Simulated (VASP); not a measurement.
Level of theory: exact exchange on PBE orbitals, VASP's PBE PAW potentials (set 64) (plane waves; VASP 6.6.1).

Input for VASP

### KPOINTS
```
Automatic mesh
0
Gamma
4 4 4
0 0 0
```

INCAR:
```
# general
SYSTEM   = NaF
PREC     = Normal
ENCUT    = 500
LREAL    = F   # projection in real space or not
LASPH    = T
ISYM     = 3

# electronic loop
EDIFF    = 1E-8
NELM     = 1   # most electronic steps
ALGO     = Eigenval

# smearing
ISMEAR   = 0
SIGMA    = 0.01

# functional
GGA      = PE   # PBE
AGGAC    = 0.0
ALDAC    = 0.0
LHFCALC  = T
AEXX     = 1.0
PRECFOCK = Normal

# output
LWAVE    = F
LCHARG   = F
```

**POSCAR**
```
NaF
4.7503140
  0.0000000000   0.5000000000   0.5000000000
  0.5000000000   0.0000000000   0.5000000000
  0.5000000000   0.5000000000   0.0000000000
Na F
1 1
direct
  0.0000000000   0.0000000000   0.0000000000
  0.5000000000   0.5000000000   0.5000000000
```

POTCAR, in this order: Na_sv_GW F_GW_new (PBE.64 set). Program: vasp_std. Read from the step before: WAVECAR.

What VASP printed:

**OUTCAR**
```
 ion  position               nearest neighbor table
   1  0.000  0.000  0.000-   2 2.38   2 2.38   2 2.38   2 2.38   2 2.38   2 2.38
   2  0.500  0.500  0.500-   1 2.38   1 2.38   1 2.38   1 2.38   1 2.38   1 2.38
  LATTYP: Found a face centered cubic cell.
 ALAT       =     4.7503140000
 Subroutine PRICEL returns:
 Original cell was already a primitive cell.
 Subroutine GETGRP returns: Found 48 space group operations
The static configuration has the point symmetry O_h .
The dynamic configuration has the point symmetry O_h .
 Subroutine INISYM returns: Found 48 space group operations
 Subroutine IBZKPT returns following result:
 Found      8 irreducible k-points:

 Following reciprocal coordinates:
            Coordinates               Weight
  0.000000  0.000000  0.000000      1.000000
  0.250000  0.000000  0.000000      8.000000
  0.500000  0.000000  0.000000      4.000000
  0.250000  0.250000  0.000000      6.000000
  0.500000  0.250000  0.000000     24.000000
 -0.250000  0.250000  0.000000     12.000000
  0.500000  0.500000  0.000000      3.000000
 -0.250000  0.500000  0.250000      6.000000
 Subroutine IBZKPT_HF returns following result:
   k-points           NKPTS =      8   k-points in BZ     NKDIM =     64   number of bands    NBANDS=     12
   number of dos      NEDOS =    301   number of ions     NIONS =      2
   total plane-waves  NPLWV =   5832
   dimension x,y,z NGX =    18 NGY =   18 NGZ =   18
   dimension x,y,z NGXF=    36 NGYF=   36 NGZF=   36
   ions per type =               1   1
   PREC   = normal    normal or accurate (medium, high low for compatibility)
   ISTART =      1    job   : 0-new  1-cont  2-samecut
   ICHARG =      0    charge: 1-file 2-atom 10-const
   ISPIN  =      1    spin polarized calculation?
   LNONCOLLINEAR =      F non collinear calculations
   LSORBIT =      F    spin-orbit coupling
   INIWAV =      1    electr: 0-lowe 1-rand  2-diag
   ENCUT  =  500.0 eV  36.75 Ry    6.06 a.u.   6.12  6.12  6.12*2*pi/ulx,y,z
   NELM   =      1;   NELMIN=  2; NELMDL=  0     # of ELM steps
...
```

File OSZICAR:
```
       N       E                     dE             d eps       ncg     rms          rms(c)
EIG:   1    -0.187089216059E+02   -0.18709E+02    0.00000E+00     0   0.000E+00
   1 F= -.18708922E+02 E0= -.18708922E+02  d E =-.394084E-19
```

### OUTCAR
```
------------------------ aborting loop because EDIFF is reached ----------------------------------------
  volume of cell :       26.80
      direct lattice vectors                 reciprocal lattice vectors
     0.000000000  2.375157000  2.375157000    -0.210512400  0.210512400  0.210512400
     2.375157000  0.000000000  2.375157000     0.210512400 -0.210512400  0.210512400
     2.375157000  2.375157000  0.000000000     0.210512400  0.210512400 -0.210512400
  FREE ENERGIE OF THE ION-ELECTRON SYSTEM (eV)
  ---------------------------------------------------
  free  energy   TOTEN  =       -18.7089216059 eV

  energy  without entropy=      -18.7089216059  energy(sigma->0) =      -18.70892161

  exchange ACFDT corr.  =         0.00000000  see jH, gK, PRB 81, 115126
```
(Selected blocks of OUTCAR.)

The energy is the Hartree–Fock expression evaluated once on PBE orbitals; it holds no correlation energy.

The compound is NaF in the rock salt structure. This cell is one point of a volume scan, at 1.08 of the reference volume. The k-mesh is coarse (spacing up to 0.57 per Å, 2π included), so the numbers may not be converged in it.
